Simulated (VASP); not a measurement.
Wanted: the native input for a VASP 6.6.1 run.

```yaml
Task: single point
Functional: PBE
Potentials_or_basis: VASP PAW PBE potentials, release 64 (Ra_sv, Si)
Cutoff: 520 eV
k_mesh: 6 × 6 × 6
Occupations: gaussian, width 0.05 eV
Spin: no spin polarisation
Dipole_correction: no
Further_INCAR_settings: ALGO = Fast; EDIFF = 1e-06; NBANDS = 14
```

The structure of RaSi lies in POSCAR:

```
RaSi
1.0
    0.0000000000      3.5277789397      3.5277789397
    3.5277789397      0.0000000000      3.5277789397
    3.5277789397      3.5277789397      0.0000000000
Ra Si
1 1
Direct
    0.5000000000      0.5000000000      0.5000000000
    0.0000000000      0.0000000000      0.0000000000
```

The cell comes from a database or a generator and needn't be the stable form of this composition.

These files were run (other wordings do the same):

INCAR

```
SYSTEM = RaSi
ALGO     = Fast           ! electronic algorithm
EDIFF    = 1E-6           ! SCF threshold, eV
ENCUT    = 520            ! plane-wave cutoff, eV
GGA      = PE             ! functional
ISIF     = 2              ! what is computed and relaxed
ISMEAR   = 0              ! smearing method
LASPH    = .TRUE.         ! aspherical terms in the spheres
LCHARG   = .FALSE.        ! write CHGCAR
LREAL    = .FALSE.        ! projectors in reciprocal space
LWAVE    = .FALSE.        ! write WAVECAR
NBANDS   = 14             ! bands
NELM     = 100            ! most SCF steps
PREC     = Accurate       ! precision mode
SIGMA    = 0.05           ! smearing width, eV
```

KPOINTS

```
k-points
0
G
  6 6 6
  0 0 0
```

Potentials or basis: VASP PAW PBE potentials, release 64 (Ra_sv, Si).

Run with:

```bash
$ cat potpaw_PBE.64/Ra_sv/POTCAR potpaw_PBE.64/Si/POTCAR > POTCAR
$ mpirun -np 1 vasp_std > vasp.out
```

Results of the run:

The pressure is -0.8 GPa. The band gap on the k mesh is none (metal or under the smearing width).

Caveat: spin-orbit coupling is left out, which moves the levels of the heavy elements.

It took 14 s on 1 thread of Intel(R) Xeon(R) 6975P-C (Granite Rapids) (shared host), peak memory 0.25 GiB.
